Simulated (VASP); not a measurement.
# CrCuP4W2O2 (an interface model) in VASP: single point with LDA

Aim: the single point of CrCuP4W2O2 (an interface model) with LDA.

Program: VASP 6.6.1. These are calculated values, not measurements. Logs are shortened: lines on timing, memory, paths and dates and some standing lists are left out, and cuts for length are marked.

### 1 The crystal as given

The cell holds a interface, 10 atoms: a = 6.471 Å, b = 3.122 Å, c = 7.414 Å, α = 90.28°, β = 90.66°, γ = 97.04°.

The cell was built by a generator and needn't be a form met in nature.

### 2 Single point, LDA

Contents of INCAR:

```
SYSTEM = CrCuP4W2O2
  PREC = Accurate
  ENCUT = 520
  EDIFF = 1E-6
  ISMEAR = -1
  SIGMA = 0.1
  LREAL = .FALSE.
  LASPH = .TRUE.
  NELM = 100
  ALGO = Fast
  ISIF = 2
  LWAVE = .FALSE.
  LCHARG = .FALSE.
  NBANDS = 52
```

Contents of KPOINTS:

```
Automatic mesh
0
Gamma
  3 6 3
  0.5 0.5 0
```

Contents of POSCAR:

```
CrCuP4W2O2
1.0
    6.4710360000     -0.0014910000     -0.0373410000
   -0.3818010000      3.0984930000     -0.0076700000
   -0.0430370000     -0.0238230000      7.4139430000
Cu O Cr P W
1 2 1 4 2
Direct
    0.8518910000      0.9177400000      0.0546070000
    0.1270140000      0.9011310000      0.0999850000
    0.4422780000      0.3754550000      0.2736240000
    0.3512140000      0.4349340000      0.0220580000
    0.6006440000      0.9312240000      0.5506730000
    0.6104690000      0.5296750000      0.8165480000
    0.1809470000      0.7029780000      0.8643850000
    0.9819630000      0.7506330000      0.4891710000
    0.3080910000      0.3129460000      0.5996030000
    0.8643380000      0.1833500000      0.7119640000
```

Potentials or basis: VASP PAW LDA potentials, release 64 (Cu, O, Cr_pv, P, W_sv).

Launch:

```sh
> cat potpaw_LDA.64/Cu/POTCAR potpaw_LDA.64/O/POTCAR potpaw_LDA.64/Cr_pv/POTCAR potpaw_LDA.64/P/POTCAR potpaw_LDA.64/W_sv/POTCAR > POTCAR
> mpirun -np 1 vasp_std > vasp.out
```

OUTCAR:

```text
SYSTEM = CrCuP4W2O2
   PREC = Accurate
   ENCUT = 520
   EDIFF = 1E-6
   ISMEAR = -1
   LREAL = .FALSE.
   LASPH = .TRUE.
   NELM = 100
   ISIF = 2

 ion  position               nearest neighbor table
   1  0.852  0.918  0.055-   2 1.82   6 2.54  10 2.68   7 2.72
   2  0.127  0.901  0.100-   1 1.82   7 1.90   4 2.16   4 2.26
   3  0.442  0.375  0.274-   4 1.97   9 2.58
   4  0.351  0.435  0.022-   7 1.87   3 1.97   2 2.16   2 2.26   6 2.27   7 2.67   9 3.16
   5  0.601  0.931  0.551-  10 2.14   6 2.35   9 2.39   9 2.56   8 2.64   6 2.70
   6  0.610  0.530  0.817-  10 2.22   4 2.27   5 2.35   9 2.54   1 2.54  10 2.59   5 2.70   7 2.92

   7  0.181  0.703  0.864-   4 1.87   2 1.90   9 2.50   4 2.67  10 2.69   1 2.72   9 2.80  10 2.91
                             6 2.92
   8  0.982  0.751  0.489-  10 2.32  10 2.48   5 2.64   9 2.69   9 2.77
   9  0.308  0.313  0.600-   5 2.39   7 2.50   6 2.54   5 2.56   3 2.58   8 2.69   8 2.77   7 2.80
                            10 2.98   4 3.16
  10  0.864  0.183  0.712-   5 2.14   6 2.22   8 2.32   8 2.48   6 2.59   1 2.68   7 2.69   7 2.91
                             9 2.98

  LATTYP: Found a triclinic cell.
 ALAT       =     6.8317077121
 B/A-ratio  =     0.4569775205
 C/A-ratio  =     1.0852493253
 COS(alpha) =     0.0049359258
 COS(beta)  =     0.0132189135
 COS(gamma) =     0.3409346244

  Lattice vectors:

 A1 = (  -6.0892350000,  -3.0970020000,   0.0450110000)
 A2 = (   0.3818010000,  -3.0984930000,   0.0076700000)
 A3 = (  -0.0430370000,  -0.0238230000,   7.4139430000)

Analysis of symmetry for initial positions (statically):
=====================================================================
 Subroutine PRICEL returns:
 Original cell was already a primitive cell.

 Routine SETGRP: Setting up the symmetry group for a
 triclinic supercell.

 Subroutine GETGRP returns: Found  1 space group operations
 (whereof  1 operations were pure point group operations)
 out of a pool of  2 trial point group operations.

The static configuration has the point symmetry C_1 .

Analysis of symmetry for dynamics (positions and initial velocities):
=====================================================================
 Subroutine PRICEL returns:
 Original cell was already a primitive cell.

 Routine SETGRP: Setting up the symmetry group for a
 triclinic supercell.

 Subroutine GETGRP returns: Found  1 space group operations
 (whereof  1 operations were pure point group operations)
 out of a pool of  2 trial point group operations.

The dynamic configuration has the point symmetry C_1 .

 Subroutine INISYM returns: Found  1 space group operations
 (whereof  1 operations are pure point group operations),
 and found     1 'primitive' translations

----------------------------------------------------------------------------------------

                                     Primitive cell

  volume of cell :     148.6422

  direct lattice vectors                    reciprocal lattice vectors
     6.471036000 -0.001491000 -0.037341000     0.154544679  0.019045602  0.000958311
    -0.381801000  3.098493000 -0.007670000     0.000080352  0.322750007  0.001037549
    -0.043037000 -0.023823000  7.413943000     0.000778461  0.000429822  0.134886894

  length of vectors
     6.471143909  3.121936851  7.414106185     0.155716766  0.322751684  0.134889825

  position of ions in fractional coordinates (direct lattice)
     0.851891000  0.917740000  0.054607000
     0.127014000  0.901131000  0.099985000
     0.442278000  0.375455000  0.273624000
     0.351214000  0.434934000  0.022058000
     0.600644000  0.931224000  0.550673000
     0.610469000  0.529675000  0.816548000
     0.180947000  0.702978000  0.864385000
     0.981963000  0.750633000  0.489171000
     0.308091000  0.312946000  0.599603000
     0.864338000  0.183350000  0.711964000

  ion indices of the primitive-cell ions
   primitive index   ion index
                 1           1
                 2           2
                 3           3
                 4           4
                 5           5
                 6           6
                 7           7
                 8           8
                 9           9
                10          10

----------------------------------------------------------------------------------------

 KPOINTS: Automatic mesh

Automatic generation of k-mesh.
 Grid dimensions read from file:
 generate k-points for:    3    6    3

 Generating k-lattice:

  Cartesian coordinates                     Fractional coordinates (reciprocal lattice)
     0.051514893  0.006348534  0.000319437     0.333333333  0.000000000 -0.000000000
     0.000013392  0.053791668  0.000172925    -0.000000000  0.166666667  0.000000000
     0.000259487  0.000143274  0.044962298     0.000000000 -0.000000000  0.333333333

  Length of vectors
     0.051905589  0.053791947  0.044963275

  Shift w.r.t. Gamma in fractional coordinates (k-lattice)
     0.500000000  0.500000000  0.000000000

 Subroutine IBZKPT returns following result:
 ===========================================

 Found     27 irreducible k-points:

 Following reciprocal coordinates:
            Coordinates               Weight
  0.166667  0.083333  0.000000      2.000000
  0.500000  0.083333 -0.000000      2.000000
 -0.166667  0.083333 -0.000000      2.000000
  0.166667  0.250000 -0.000000      2.000000
  0.500000  0.250000 -0.000000      2.000000
 -0.166667  0.250000 -0.000000      2.000000
[... 16 lines left out ...]
  0.500000 -0.250000  0.333333      2.000000
 -0.166667 -0.250000  0.333333      2.000000
 [... further k-points ...]
   k-points           NKPTS =     27   k-points in BZ     NKDIM =     27   number of bands    NBANDS=     52
   number of dos      NEDOS =    301   number of ions     NIONS =     10
   total plane-waves  NPLWV =  64512
   dimension x,y,z NGX =    48 NGY =   24 NGZ =   56
   dimension x,y,z NGXF=    96 NGYF=   48 NGZF=  112
   ions per type =               1   2   1   4   2
   NGX,Y,Z   is equivalent  to a cutoff of  12.33, 12.78, 12.56 a.u.
   NGXF,Y,Z  is equivalent  to a cutoff of  24.66, 25.56, 25.11 a.u.
 SYSTEM =  CrCuP4W2O2
   PREC   = accura    normal or accurate (medium, high low for compatibility)
   ISTART =      0    job   : 0-new  1-cont  2-samecut
   ICHARG =      2    charge: 1-file 2-atom 10-const
   ISPIN  =      1    spin polarized calculation?
   LNONCOLLINEAR =      F non collinear calculations
   LSORBIT =      F    spin-orbit coupling
   LASPH  =      T    aspherical Exc in radial PAW
   ENCUT  =  520.0 eV  38.22 Ry    6.18 a.u.  12.03  5.80 13.79*2*pi/ulx,y,z
   NELM   =    100;   NELMIN=  2; NELMDL= -5     # of ELM steps
   EDIFF  = 0.1E-05   stopping-criterion for ELM
   LREAL  =      F    real-space projection
   EDIFFG = 0.1E-04   stopping-criterion for IOM
   NSW    =      0    number of steps for IOM
   IBRION =     -1    ionic relax: 0-MD 1-quasi-New 2-CG
   NFREE  =      0    steps in history (QN), initial steepest desc. (CG)
   ISIF   =      2    stress and relaxation
   ISYM   =      2    0-nonsym 1-usesym 2-fastsym
   POTIM  = 0.5000    time-step for ionic-motion
   TEBEG  =    0.0;   TEEND  =   0.0 temperature during run
   PSTRESS=    0.0 pullay stress
   NELECT =      83.0000    total number of electrons
   NUPDOWN=      -1.0000    fix difference up-down
   EMIN   =  10.00;   EMAX   =-10.00  energy-range for DOS
   EFERMI =   0.00;   METHOD = LEGACY
   ISMEAR =    -1;   SIGMA  =   0.10  broadening in eV -4-tet -1-fermi 0-gaus
   EFERMI_NEDOS =   21; number of points for ismear=-14 and -15
   IALGO  =     68    algorithm
   IMIX   =      4    mixing-type and parameters
     AMIX     =   0.40;   BMIX     =  1.00
     AMIX_MAG =   1.60;   BMIX_MAG =  1.00
  volume/ion in A,a.u.               =      14.86       100.31
  Fermi-wavevector in a.u.,A,eV,Ry     =   1.348094  2.547528 24.726642  1.817357
  Thomas-Fermi vector in A             =   2.475791
   LORBIT       =      0    0 simple, 1 ext, 2 COOP (PROOUT), +10 PAW based schemes
   GGA     = CA    functional components
   LHFCALC =     F    Hartree Fock is set to
   AEXX    =    0.0000 exact exchange contribution
   IVDW    =     0    specifies the selected vdW correction
   LEPSILON=     F    determine dielectric tensor
   LRPA    =     F    only Hartree local field effects (RPA)
 non-spin polarized calculation
 RMM-DIIS sequential band-by-band and
  energy-cutoff  :      520.00
  volume of cell :      148.64
 maximum number of plane-waves:      4017
   NGX = 25   NGY = 11   NGZ = 27

 number of electron      83.0000014 magnetization

 Free energy of the ion-electron system (eV)
  ---------------------------------------------------
  ext. energy  EPLUGINS =         0.00000000
  ---------------------------------------------------
  free energy    TOTEN  =       -76.22299425 eV

  energy without entropy =      -76.00433027  energy(sigma->0) =      -76.11366226

 E-fermi :   6.9595     XC(G=0): -11.4650

 val. band max:        6.9547753781   @ k =   0.5000   0.4167   0.0000
 cond. band min:       6.9693515324   @ k =   0.1667  -0.2500   0.3333
 fundamental gap:      0.0145761543
 Fermi energy:         6.9594773770

 k-point     1 :       0.1667    0.0833    0.0000
  band No.  band energies     occupation
      1     -66.8549      2.00000
      2     -66.2885      2.00000
      3     -35.9992      2.00000
      4     -35.8813      2.00000
      5     -35.8606      2.00000
      6     -31.4361      2.00000
[... 44 lines left out ...]
     51      10.1553      0.00000
     52      10.2453      0.00000

 k-point     2 :       0.5000    0.0833   -0.0000
  band No.  band energies     occupation
      1     -66.8549      2.00000
      2     -66.2885      2.00000
      3     -35.9992      2.00000
      4     -35.8813      2.00000
      5     -35.8606      2.00000
      6     -31.4370      2.00000
[... 44 lines left out ...]
     51      10.4164      0.00000
     52      10.5650      0.00000
[... 1153 lines left out ...]
     51      10.1123      0.00000
     52      10.5596      0.00000

 k-point    24 :      -0.1667   -0.2500    0.3333
  band No.  band energies     occupation
      1     -66.8501      2.00000
      2     -66.2833      2.00000
      3     -35.9989      2.00000
      4     -35.9080      2.00000
      5     -35.8586      2.00000
      6     -31.4247      2.00000
[... 44 lines left out ...]
     51      10.2292      0.00000
     52      10.8385      0.00000

 [... further k-points ...]
[... 5 lines left out ...]
  --------------------------------------------------------------------------------------
  -------------------------------------------------------------------------------------
  Total       10.4883816     -2.5843127     -6.4042166    -11.5201103      2.7899791      6.9546251
  in kB      113.0516253    -27.8556565    -69.0294386   -124.1723696     30.0724821     74.9621537
  external PRESSURE =       5.3888434 kB  Pullay stress =       0.0000000 kB

 VOLUME and BASIS-vectors are now :
 -----------------------------------------------------------------------------
  energy-cutoff  :      520.00
  volume of cell :      148.64
      direct lattice vectors                 reciprocal lattice vectors
     6.471036000 -0.001491000 -0.037341000     0.154544679  0.019045602  0.000958311
    -0.381801000  3.098493000 -0.007670000     0.000080352  0.322750007  0.001037549
    -0.043037000 -0.023823000  7.413943000     0.000778461  0.000429822  0.134886894

 POSITION                                       TOTAL-FORCE (eV/Angst)
 -----------------------------------------------------------------------------------
      5.15987      2.84104      0.36600        -1.478527     -0.231726     -0.270421
      0.47356      2.78958      0.72963         2.000309      0.554697     -1.154263
      2.70687      1.15617      2.00924        -1.227480      0.435056     -1.072683
      2.10571      1.34659      0.14709         4.906284     -5.085982      7.766181
      3.50755      2.87138      4.05309        -4.791623     -1.560979     -2.616564
      3.71299      1.62083      6.02698        -2.014426      1.240886      1.453749
      0.86532      2.15731      6.39635        -5.531379      4.844124     -4.981365
      6.04667      2.31271      3.58426         1.646980     -1.082266     -1.522987
      1.84838      0.95492      4.43152        -0.607018      1.059966     -1.214788
      5.49252      0.54986      5.24478         7.096880     -0.173776      3.613141
 -----------------------------------------------------------------------------------
    total drift:                               -0.000288      0.000572     -0.000416

  FREE ENERGIE OF THE ION-ELECTRON SYSTEM (eV)
  ---------------------------------------------------
  free  energy   TOTEN  =       -76.2229942525 eV

  energy  without entropy=      -76.0043302652  energy(sigma->0) =      -76.11366226
```

Wall time 8 min (1 thread of Intel Xeon Platinum 8488C (Sapphire Rapids), shared host); peak memory 0.34 GiB.

Results:

* Free energy: -76.2230 eV
* Pressure: 0.5 GPa
* Largest force: 10.500 eV/Å
* Band gap on the k mesh: none (metal or under the smearing width)

Forces on the atoms (eV/Å):
```
Cu  -1.479 -0.232 -0.270
O    2.000  0.555 -1.154
O   -1.227  0.435 -1.073
Cr   4.906 -5.086  7.766
P   -4.792 -1.561 -2.617
P   -2.014  1.241  1.454
P   -5.531  4.844 -4.981
P    1.647 -1.082 -1.523
W   -0.607  1.060 -1.215
W    7.097 -0.174  3.613
```

Stress tensor (GPa, compression positive):
```
 11.31 -12.42   7.50
-12.42  -2.79   3.01
  7.50   3.01  -6.90
```

Levels at points of the mesh, in eV from the Fermi level:
| k point | band 38 | band 39 | band 40 | band 41 | band 42 | band 43 | band 44 | band 45 |
| --- | --- | --- | --- | --- | --- | --- | --- | --- |
| (0.17, 0.08, 0.00) | -1.10 | -0.82 | -0.46 | -0.30 | 0.02 | 0.31 | 0.57 | 0.74 |

Caveat: an odd number of electrons without spin polarisation forces a metal; a magnetic or distorted state may lie lower; the run has no spin polarisation; semilocal functionals often make such compounds metallic where correlation or magnetic order opens a gap, which also shifts bond lengths. With open d or f shells a metallic result of LDA can be an artefact of self-interaction; +U or a hybrid may open a gap.
